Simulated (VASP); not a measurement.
Given:

```yaml
crystal:
  lattice:
    - [0.00000, 3.09106, 3.09106]
    - [3.09106, 0.00000, 3.09106]
    - [3.09106, 3.09106, 0.00000]
  atoms:
    - { symbol: Mg, position: [0.25000, 0.25000, 0.25000] }
    - { symbol: Mg, position: [0.75000, 0.75000, 0.75000] }
    - { symbol: Si, position: [0.00000, 0.00000, 0.00000] }
```

All values below come from MS2 meta-GGA, VASP's PBE PAW potentials (set 64) (plane waves; VASP). Numerical set-up: 520 eV cut-off, 6×6×6 Γ-centred mesh, Gaussian smearing of 0.050 eV, potentials Mg Si.

Q: Give the stress tensor in GPa (positive for a compressed cell).

A: 
```
4.27  0.00  0.00
0.00  4.27  0.00
0.00  0.00  4.27
```
The pressure is its mean diagonal, 4.27 GPa.

The compound is Mg2Si in the antifluorite structure. This cell is one point of a volume scan, at 0.94 of the reference volume.
